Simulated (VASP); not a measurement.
Crystal: HfTaN3.

```xyz
10
Lattice="2.6438 1.5690 4.8594 -2.7502 1.5479 4.9251 -0.0715 -3.1854 4.9142" Properties=species:S:1:pos:R:3 pbc="T T T"
Hf    0.0024   -0.2174    5.3601
Hf   -0.3500    0.0393    9.3115
Ta    0.0364   -0.0104    2.1614
Ta   -0.2007   -0.0023   12.5935
N     0.8107   -1.5624    6.0395
N    -2.0283   -0.1133    6.1869
N     0.8374    1.9082    6.0346
N    -1.1299    1.6527    8.5076
N     2.0262    0.0725    8.5797
N    -1.0420   -1.7738    8.4187
```

The cell was built by a generator and needn't be a form met in nature.

```yaml
Program: VASP 6.6.1
Task: relaxation of cell and atoms
Functional: PBE
Potentials_or_basis: VASP PAW PBE potentials, release 64 (Hf_pv, Ta_pv, N)
Cutoff: 520 eV
k_mesh: 4 × 4 × 4
Occupations: gaussian, width 0.05 eV
Spin: no spin polarisation
```

At the start: pressure 5.2 GPa; volume 12.54 Å³/atom.

Question: How do energy, volume and symmetry change on relaxing?

Answer: Over 25 steps the energy falls by 334.7 meV/atom and the volume is 12.19 Å³/atom (-2.7 %); space group R-3 (No. 148, to 0.05 Å).

Step by step:
```tsv
step	energy change (eV)	largest force (eV/Å)	pressure (GPa)	volume (Å³)
1	0.0000	13.4237	5.22	125.35
2	-0.8638	3.3476	-6.84	132.49
3	-1.4306	2.7139	-8.78	131.35
4	-1.7779	2.3245	-9.76	130.52
5	-2.4440	1.9173	-9.45	127.97
6	-2.4406	1.9521	-8.38	127.49
7	-2.4512	1.8873	-9.05	127.76
8	-2.9277	1.2179	12.36	117.09
9	-3.0267	1.2504	5.12	120.02
10	-3.2385	0.8016	-1.28	122.47
11	-3.2421	0.7575	-0.65	122.18
12	-3.3017	0.4079	0.13	121.91
13	-3.3043	0.4695	0.36	121.85
14	-3.3287	0.2510	-0.30	122.15
15	-3.3308	0.2546	-0.48	122.26
16	-3.3396	0.1845	0.42	121.80
17	-3.3396	0.1751	0.42	121.80
18	-3.3438	0.1128	-0.28	122.11
19	-3.3439	0.1170	-0.39	122.15
20	-3.3454	0.0772	0.28	121.82
21	-3.3455	0.0621	0.25	121.86
22	-3.3463	0.0552	-0.06	121.99
23	-3.3463	0.0546	-0.08	122.00
24	-3.3467	0.0312	-0.02	121.95
25	-3.3468	0.0297	0.02	121.94
```

Final structure:
```
Hf Ta N
1.0
     2.69410    1.55185    4.85729
    -2.69175    1.55252    4.85655
     0.00323   -3.10862    4.85892
Hf Ta N
2 2 6
Direct
  0.35480 0.36147 0.34833
  0.64154 0.64778 0.63383
  0.14060 0.14706 0.13306
  0.85611 0.86220 0.84862
  0.43756 0.04927 0.75935
  0.04444 0.77262 0.42973
  0.76722 0.44262 0.03594
  0.56010 0.95901 0.22249
  0.95371 0.23577 0.55213
  0.23028 0.56546 0.94557
```

The PBE cell relaxation behind this (10 atoms in its input) took 19 min of wall time on 2 MPI ranks of Intel Xeon Platinum 8488C (Sapphire Rapids). The command was `mpirun -np 2 vasp_std > vasp.out`. The host was shared, so the time is rough.
